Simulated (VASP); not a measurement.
Ni3Al (L1_2): the formation energy from VASP (plane waves, PAW) at several levels of theory. The references are the elements' solids at the same level; no temperature or zero-point terms are added.

| level | formation energy (eV/atom) |
|---|---|
| PBEsol | -0.446 |
| r2SCAN | -0.434 |

The cell of the PBEsol run:

```xyz
4
Lattice="3.5186 0.0000 0.0000 0.0000 3.5186 0.0000 0.0000 0.0000 3.5186" Properties=species:S:1:pos:R:3 pbc="T T T"
Al     0.0000     0.0000     0.0000
Ni     0.0000     1.7593     1.7593
Ni     1.7593     0.0000     1.7593
Ni     1.7593     1.7593     0.0000
```
Starting moments (μB, in the order of the record's atoms Al Ni Ni Ni): 0.0 0.2 0.2 0.2.

Only levels that ran to the end are used. Left out are those held back, those with too coarse a band path, GW runs whose mesh misses a band edge, hybrids' fits of cells that aren't cubic and levels without matching references; a question may draw on a part of the rest.
